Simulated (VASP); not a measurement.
Input:

```xyz
2
Lattice="2.8600 0.0000 0.0000 0.0000 2.8600 0.0000 0.0000 0.0000 2.8600" Properties=species:S:1:pos:R:3 pbc="T T T"
Al     1.4275     1.4344     1.4020
Co     0.0025    -0.0044     0.0280
```

These are PBE GGA, VASP's PBE PAW potentials (set 64) (plane waves; VASP) values and carry that method's errors. Run with 300 eV cut-off, 8×8×8 Γ-centred mesh, Gaussian smearing of 0.14 eV, potentials Al Co.

At this cut-off the stress carries a Pulay error, which pulls relaxed volumes low.

Predict the energy per atom (σ→0), pressure, largest force, band gap (on the k-mesh) with the smallest direct gap where there is one.

- band gap (on the k-mesh) = none (metal, semimetal or under 0.01 eV)
- energy per atom (σ→0) = -5.986 eV/atom
- pressure = -1.23 GPa
- largest force = 0.402 eV/Å

Total energies compare only between runs with the same potentials, cut-off and functional.

The structure is a typed CoAl crystal. The cell was not relaxed at this level, atoms are displaced from their ideal sites. The run is not spin-polarised, so no magnetic state was tried.
